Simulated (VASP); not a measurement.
# Cs2As3 (Fmmm) in VASP: single point with r2SCAN

Aim: the single point of Cs2As3 with r2SCAN.

Everything below comes from runs of VASP 6.6.1. Logs are shortened: lines on timing, memory, paths and dates and some standing lists are left out, and cuts for length are marked.

## Step 1: The cell of the first run

The structure is orthorhombic, space group Fmmm (No. 69). The conventional cell has a = 9.626 Å, b = 10.171 Å, c = 15.298 Å, α = 90.00°, β = 90.00°, γ = 90.00°. Within 5.1 Å of Cs (site symmetry 222) lie 8 As at 3.77 to 3.86 Å and 8 Cs at 4.53 to 5.09 Å. Within 4.9 Å of Cs (site symmetry m2m) lie 10 As at 3.65 to 3.80 Å and 7 Cs at 4.32 to 4.87 Å. Within 2.9 Å of As (site symmetry m) lie 2 As at 2.18 to 2.19 Å. As (site symmetry mm2) has 2 As at 2.19 Å within 2.9 Å.

## Step 2: Single point, r2SCAN

Input file POSCAR:

```
Cs2As3
1.0
   -5.0853870000      0.0000000000      4.8130650000
    5.0853870000      0.0000000000      4.8130650000
    0.0000000000      7.6489890000      4.8130650000
Cs As
4 6
Direct
    0.7500000000      0.2500000000      0.5000000000
    0.2500000000      0.7500000000      0.5000000000
    0.7122700000      0.2877300000      0.0000000000
    0.2877300000      0.7122700000      0.0000000000
    0.1246000000      0.1246000000      0.1424000000
    0.2670000000      0.2670000000      0.8576000000
    0.8754000000      0.8754000000      0.8576000000
    0.7330000000      0.7330000000      0.1424000000
    0.8565000000      0.8565000000      0.2870000000
    0.1435000000      0.1435000000      0.7130000000
```

Input file INCAR.step1:

```
ALGO = Normal ; EDIFF = 1E-5
ENCUT = 550 ; GGA = PE
GGA_COMPAT = False ; ISMEAR = -1
LASPH = True ; LCHARG = False
LREAL = False ; LWAVE = True
NBANDS = 44 ; NELM = 120
PREC = Accurate ; SIGMA = 0.1
```

Input file INCAR.step2:

```
ALGO = Normal ; EDIFF = 1E-6
ENCUT = 550 ; GGA_COMPAT = False
ISIF = 2 ; ISMEAR = -1
ISTART = 1 ; LASPH = True
LCHARG = False ; LMIXTAU = True
LREAL = False ; LWAVE = False
METAGGA = R2SCAN ; NBANDS = 44
NELM = 120 ; PREC = Accurate
SIGMA = 0.1
```

Input file KPOINTS:

```
k-points
0
Gamma
  4 4 4
```

Potentials or basis: VASP PAW PBE potentials, release 64 (Cs_sv, As).

Run with:

```console
$ cat potpaw_PBE.64/Cs_sv/POTCAR potpaw_PBE.64/As/POTCAR > POTCAR
$ cp INCAR.step1 INCAR
$ mpirun -np 1 vasp_std > vasp.out
$ cp INCAR.step2 INCAR
$ mpirun -np 1 vasp_std > vasp.out
```

OUTCAR:

```text
EDIFF = 1E-6
   ENCUT = 550
   ISIF = 2
   ISMEAR = -1
   ISTART = 1
   LASPH = True
   LREAL = False
   METAGGA = R2SCAN
   NELM = 120
   PREC = Accurate

 ion  position               nearest neighbor table
   1  0.750  0.250  0.500-
   2  0.250  0.750  0.500-
   3  0.712  0.288  0.000-
   4  0.288  0.712  0.000-
   5  0.125  0.125  0.142-   6 2.18   9 2.19
   6  0.267  0.267  0.858-   5 2.18  10 2.19
   7  0.875  0.875  0.858-   8 2.18  10 2.19
   8  0.733  0.733  0.142-   7 2.18   9 2.19
   9  0.856  0.856  0.287-   8 2.19   5 2.19
  10  0.144  0.144  0.713-   6 2.19   7 2.19

  LATTYP: Found a face centered orthorhombic cell.
 ALAT       =     9.6261300000
 B/A-ratio  =     1.0565797470
 C/A-ratio  =     1.5892137339

  Lattice vectors:

 A1 = (   5.0853870000,   7.6489890000,   0.0000000000)
 A2 = (   0.0000000000,   7.6489890000,   4.8130650000)
 A3 = (   5.0853870000,   0.0000000000,   4.8130650000)

Analysis of symmetry for initial positions (statically):
=====================================================================
 Subroutine PRICEL returns:
 Original cell was already a primitive cell.

 Routine SETGRP: Setting up the symmetry group for a
 face centered orthorhombic supercell.

 Subroutine GETGRP returns: Found  8 space group operations
 (whereof  8 operations were pure point group operations)
 out of a pool of  8 trial point group operations.

The static configuration has the point symmetry D_2h.

Analysis of symmetry for dynamics (positions and initial velocities):
=====================================================================
 Subroutine PRICEL returns:
 Original cell was already a primitive cell.

 Routine SETGRP: Setting up the symmetry group for a
 face centered orthorhombic supercell.

 Subroutine GETGRP returns: Found  8 space group operations
 (whereof  8 operations were pure point group operations)
 out of a pool of  8 trial point group operations.

The dynamic configuration has the point symmetry D_2h.

 Subroutine INISYM returns: Found  8 space group operations
 (whereof  8 operations are pure point group operations),
 and found     1 'primitive' translations

----------------------------------------------------------------------------------------

                                     Primitive cell

  volume of cell :     374.4379

  direct lattice vectors                    reciprocal lattice vectors
    -5.085387000  0.000000000  4.813065000    -0.098320934 -0.065368116  0.103883908
     5.085387000  0.000000000  4.813065000     0.098320934 -0.065368116  0.103883908
     0.000000000  7.648989000  4.813065000     0.000000000  0.130736232  0.000000000

  length of vectors
     7.001910856  7.001910856  9.037290933     0.157263673  0.157263673  0.130736232

  position of ions in fractional coordinates (direct lattice)
     0.750000000  0.250000000  0.500000000
     0.250000000  0.750000000  0.500000000
     0.712270000  0.287730000  0.000000000
     0.287730000  0.712270000  0.000000000
     0.124600000  0.124600000  0.142400000
     0.267000000  0.267000000  0.857600000
     0.875400000  0.875400000  0.857600000
     0.733000000  0.733000000  0.142400000
     0.856500000  0.856500000  0.287000000
     0.143500000  0.143500000  0.713000000

  ion indices of the primitive-cell ions
   primitive index   ion index
                 1           1
                 2           2
                 3           3
                 4           4
                 5           5
                 6           6
                 7           7
                 8           8
                 9           9
                10          10

----------------------------------------------------------------------------------------

 KPOINTS: k-points

Automatic generation of k-mesh.
 Grid dimensions read from file:
 generate k-points for:    4    4    4

 Generating k-lattice:

  Cartesian coordinates                     Fractional coordinates (reciprocal lattice)
    -0.024580234 -0.016342029  0.025970977     0.250000000  0.000000000  0.000000000
     0.024580234 -0.016342029  0.025970977     0.000000000  0.250000000  0.000000000
     0.000000000  0.032684058  0.000000000     0.000000000  0.000000000  0.250000000

  Length of vectors
     0.039315918  0.039315918  0.032684058

  Shift w.r.t. Gamma in fractional coordinates (k-lattice)
     0.000000000  0.000000000  0.000000000

 Subroutine IBZKPT returns following result:
 ===========================================

 Found     18 irreducible k-points:

 Following reciprocal coordinates:
            Coordinates               Weight
  0.000000  0.000000  0.000000      1.000000
  0.250000  0.000000  0.000000      8.000000
  0.500000  0.000000  0.000000      4.000000
  0.250000  0.250000  0.000000      4.000000
  0.500000  0.250000  0.000000      8.000000
 -0.250000  0.250000  0.000000      2.000000
[... 10 lines left out ...]
 -0.250000  0.250000  0.500000      2.000000
  0.500000  0.500000  0.500000      1.000000
   k-points           NKPTS =     18   k-points in BZ     NKDIM =     18   number of bands    NBANDS=     44
   number of dos      NEDOS =    301   number of ions     NIONS =     10
   total plane-waves  NPLWV = 204120
   dimension x,y,z NGX =    54 NGY =   54 NGZ =   70
   dimension x,y,z NGXF=   108 NGYF=  108 NGZF=  140
   ions per type =               4   6
   NGX,Y,Z   is equivalent  to a cutoff of  12.82, 12.82, 12.88 a.u.
   NGXF,Y,Z  is equivalent  to a cutoff of  25.64, 25.64, 25.75 a.u.
 SYSTEM =  unknown system
   PREC   = accura    normal or accurate (medium, high low for compatibility)
   ISTART =      1    job   : 0-new  1-cont  2-samecut
   ICHARG =      0    charge: 1-file 2-atom 10-const
   ISPIN  =      1    spin polarized calculation?
   LNONCOLLINEAR =      F non collinear calculations
   LSORBIT =      F    spin-orbit coupling
   LASPH  =      T    aspherical Exc in radial PAW
   ENCUT  =  550.0 eV  40.42 Ry    6.36 a.u.  13.39 13.39 17.28*2*pi/ulx,y,z
   NELM   =    120;   NELMIN=  2; NELMDL=  0     # of ELM steps
   EDIFF  = 0.1E-05   stopping-criterion for ELM
   LREAL  =      F    real-space projection
   EDIFFG = 0.1E-04   stopping-criterion for IOM
   NSW    =      0    number of steps for IOM
   IBRION =     -1    ionic relax: 0-MD 1-quasi-New 2-CG
   NFREE  =      0    steps in history (QN), initial steepest desc. (CG)
   ISIF   =      2    stress and relaxation
   ISYM   =      2    0-nonsym 1-usesym 2-fastsym
   POTIM  = 0.5000    time-step for ionic-motion
   TEBEG  =    0.0;   TEEND  =   0.0 temperature during run
   PSTRESS=    0.0 pullay stress
   NELECT =      66.0000    total number of electrons
   NUPDOWN=      -1.0000    fix difference up-down
   EMIN   =  10.00;   EMAX   =-10.00  energy-range for DOS
   EFERMI =   0.00;   METHOD = LEGACY
   ISMEAR =    -1;   SIGMA  =   0.10  broadening in eV -4-tet -1-fermi 0-gaus
   EFERMI_NEDOS =   21; number of points for ismear=-14 and -15
   IALGO  =     38    algorithm
   IMIX   =      4    mixing-type and parameters
     AMIX     =   0.40;   BMIX     =  1.00
     AMIX_MAG =   1.60;   BMIX_MAG =  1.00
  volume/ion in A,a.u.               =      37.44       252.68
  Fermi-wavevector in a.u.,A,eV,Ry     =   0.917902  1.734583 11.463503  0.842544
  Thomas-Fermi vector in A             =   2.042923
   LORBIT       =      0    0 simple, 1 ext, 2 COOP (PROOUT), +10 PAW based schemes
   METAGGA = R2SCAN    functional components
   LHFCALC =     F    Hartree Fock is set to
   AEXX    =    0.0000 exact exchange contribution
   IVDW    =     0    specifies the selected vdW correction
   LEPSILON=     F    determine dielectric tensor
   LRPA    =     F    only Hartree local field effects (RPA)
 non-spin polarized calculation
  energy-cutoff  :      550.00
  volume of cell :      374.44
 maximum number of plane-waves:     10993
 NGX is ok and might be reduce to    54
   NGX = 27   NGY = 27   NGZ = 35

 number of electron      66.0000000 magnetization

 Free energy of the ion-electron system (eV)
  ---------------------------------------------------
  ext. energy  EPLUGINS =         0.00000000
  ---------------------------------------------------
  free energy    TOTEN  =      -192.41082071 eV

  energy without entropy =     -192.40927105  energy(sigma->0) =     -192.41004588

 E-fermi :   3.1369     XC(G=0):  -8.2811

 val. band max:        2.6735314909   @ k =   0.5000   0.5000   0.0000
 cond. band min:       3.6103540905   @ k =   0.5000   0.5000   0.0000
 fundamental gap:      0.9368225996
 Fermi energy:         3.1369248706

 k-point     1 :       0.0000    0.0000    0.0000
  band No.  band energies     occupation
      1     -20.8598      2.00000
      2     -20.8366      2.00000
      3     -20.6120      2.00000
      4     -20.5750      2.00000
      5     -12.4047      2.00000
      6     -11.0381      2.00000
[... 36 lines left out ...]
     43       6.9842      0.00000
     44       7.0281      0.00000

 k-point     2 :       0.2500    0.0000    0.0000
  band No.  band energies     occupation
      1     -20.8559      2.00000
      2     -20.8396      2.00000
      3     -20.6088      2.00000
      4     -20.5786      2.00000
      5     -12.4253      2.00000
      6     -11.0307      2.00000
[... 36 lines left out ...]
     43       6.6004      0.00000
     44       6.8420      0.00000

 k-point     3 :       0.5000    0.0000    0.0000
  band No.  band energies     occupation
      1     -20.8473      2.00000
      2     -20.8472      2.00000
      3     -20.6044      2.00000
      4     -20.5832      2.00000
      5     -12.4456      2.00000
      6     -11.0234      2.00000
[... 36 lines left out ...]
     43       6.4093      0.00000
     44       6.8104      0.00000

 k-point     4 :       0.2500    0.2500    0.0000
  band No.  band energies     occupation
      1     -20.8510      2.00000
      2     -20.8435      2.00000
      3     -20.6073      2.00000
      4     -20.5803      2.00000
      5     -12.4476      2.00000
      6     -11.0234      2.00000
[... 600 lines left out ...]
     43       6.6217      0.00000
     44       6.7592      0.00000

 k-point    17 :      -0.2500    0.2500    0.5000
  band No.  band energies     occupation
      1     -20.8529      2.00000
      2     -20.8402      2.00000
      3     -20.6070      2.00000
      4     -20.5821      2.00000
      5     -12.4415      2.00000
      6     -11.0237      2.00000
[... 36 lines left out ...]
     43       6.4110      0.00000
     44       6.6856      0.00000

 k-point    18 :       0.5000    0.5000    0.5000
  band No.  band energies     occupation
      1     -20.8491      2.00000
      2     -20.8437      2.00000
      3     -20.6008      2.00000
      4     -20.5869      2.00000
      5     -12.4668      2.00000
      6     -11.0564      2.00000
[... 36 lines left out ...]
     43       6.2048      0.00000
     44       6.6361      0.00000

------------------------ aborting loop because EDIFF is reached ----------------------------------------

  FORCE on cell =-STRESS in cart. coord.  units (eV):
  Direction    XX          YY          ZZ          XY          YZ          ZX
  --------------------------------------------------------------------------------------
  -------------------------------------------------------------------------------------
  Total        1.4750416     22.2848433     21.4624072      0.0000000      0.0000000      0.0000000
  in kB        6.3115362     95.3543258     91.8352147      0.0000000      0.0000000      0.0000000
  external PRESSURE =      64.5003589 kB  Pullay stress =       0.0000000 kB

 VOLUME and BASIS-vectors are now :
 -----------------------------------------------------------------------------
  energy-cutoff  :      550.00
  volume of cell :      374.44
      direct lattice vectors                 reciprocal lattice vectors
    -5.085387000  0.000000000  4.813065000    -0.098320934 -0.065368116  0.103883908
     5.085387000  0.000000000  4.813065000     0.098320934 -0.065368116  0.103883908
     0.000000000  7.648989000  4.813065000     0.000000000  0.130736232  0.000000000

 POSITION                                       TOTAL-FORCE (eV/Angst)
 -----------------------------------------------------------------------------------
     -2.54269      3.82449      7.21960        -0.000000      0.000000     -0.000000
      2.54269      3.82449      7.21960        -0.000000      0.000000     -0.000000
     -2.15895      0.00000      4.81306         0.044828      0.000000     -0.000000
      2.15895      0.00000      4.81306        -0.044828      0.000000     -0.000000
      0.00000      1.08922      1.88480        -0.000000      1.673241      2.742991
      0.00000      6.55977      6.69786        -0.000000     -1.673241      2.742991
      0.00000      6.55977     12.55440        -0.000000     -1.673241     -2.742991
      0.00000      1.08922      7.74133        -0.000000      1.673241     -2.742991
      0.00000      2.19526      9.62613        -0.000000      3.223314      0.000000
      0.00000      5.45373      4.81307        -0.000000     -3.223314     -0.000000
 -----------------------------------------------------------------------------------
    total drift:                               -0.000000      0.000000      0.000000

  FREE ENERGIE OF THE ION-ELECTRON SYSTEM (eV)
  ---------------------------------------------------
  free  energy   TOTEN  =      -192.4108207117 eV

  energy  without entropy=     -192.4092710501  energy(sigma->0) =     -192.41004588
```

Run time: 15 min. Hardware: 1 thread of Intel Xeon Platinum 8488C (Sapphire Rapids), shared host; peak memory 0.65 GiB.

Results:

| Property | Result |
| --- | --- |
| Free energy | -192.4108 eV |
| Pressure | 6.5 GPa |
| Largest force | 3.223 eV/Å |
| Band gap on the k mesh | 0.94 eV |

Forces in eV/Å, atoms in the order of the input:
```
Cs   0.000  0.000  0.000
Cs   0.000  0.000  0.000
Cs   0.045  0.000  0.000
Cs  -0.045  0.000  0.000
As   0.000  1.673  2.743
As   0.000 -1.673  2.743
As   0.000 -1.673 -2.743
As   0.000  1.673 -2.743
As   0.000  3.223  0.000
As   0.000 -3.223  0.000
```

Caveat: the cell stands under pressure; the PAW data sets were made with another functional, which shifts forces and pressure a little; spin-orbit coupling is left out, which moves the levels of the heavy elements.
